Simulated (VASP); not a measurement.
Level of theory: PBE GGA, VASP's PBE PAW potentials (set 64) (plane waves; VASP).

A VASP calculation is set up with these files.

POSCAR:
```
CdSiP2
1.0
 -2.8624944979   2.8624944979   5.2796130654
  2.8624944979  -2.8624944979   5.2796130654
  2.8624944979   2.8624944979  -5.2796130654
Cd Si P
2 2 4
Cartesian
  0.0000000000   2.8624944979   2.6398065327
  0.0000000000   5.7249889958   0.0000000000
  2.8624944979   0.0000000000   2.6398065327
  2.8624944979   2.8624944979   0.0000000000
  1.4312472490   1.6972533357  -1.3199032664
  1.4312472490   1.1652411622   3.9597097991
  4.0277356601   1.4312472490   1.3199032664
 -1.1652411622   1.4312472489   6.5995163318
```

KPOINTS:
```
Automatic
0
G
  5 5 5
```

INCAR:
```
SYSTEM=CdSiP2
PREC=Accurate; ENCUT=400; LREAL=.FALSE.
LASPH=.TRUE.
EDIFF=1E-6; NELM=100; ALGO=Normal
LMAXMIX=4
ISMEAR=0; SIGMA=0.05
GGA=PE
IBRION=2; NSW=60; ISIF=3
EDIFFG=-0.02
LWAVE=.FALSE.; LCHARG=.FALSE.
```

POTCAR, in this order: Cd Si P (PBE.64 set). Program: vasp_std.

### Question
Estimate the energy per atom (σ→0), band gap (on the k-mesh).

### Answer

| Property | Result |
|---|---|
| energy per atom (σ→0) | -4.448 eV/atom |
| band gap (on the k-mesh) | 1.41 eV |

### OSZICAR
```
...
DAV:  10    -0.355822588665E+02    0.46500E-03   -0.31106E-03  1320   0.522E-01    0.106E-01
DAV:  11    -0.355824711470E+02   -0.21228E-03   -0.23185E-03  1356   0.370E-01    0.658E-02
DAV:  12    -0.355824027747E+02    0.68372E-04   -0.49733E-04  1305   0.224E-01    0.478E-02
DAV:  13    -0.355824254335E+02   -0.22659E-04   -0.37572E-05  1347   0.611E-02    0.237E-02
DAV:  14    -0.355824108008E+02    0.14633E-04   -0.52441E-05  1357   0.827E-02    0.370E-03
DAV:  15    -0.355824115820E+02   -0.78122E-06   -0.11599E-05  1361   0.180E-02    0.407E-03
DAV:  16    -0.355824113770E+02    0.20505E-06   -0.29625E-07   838   0.445E-03
   1 F= -.35582411E+02 E0= -.35582411E+02  d E =-.355824E+02
```

The structure was generated: CdSiP2 was put into the chalcopyrite type (I-42d), which need not be its known phase. It was relaxed first, which changed the volume by +9 %. The start is the result of an earlier pass.
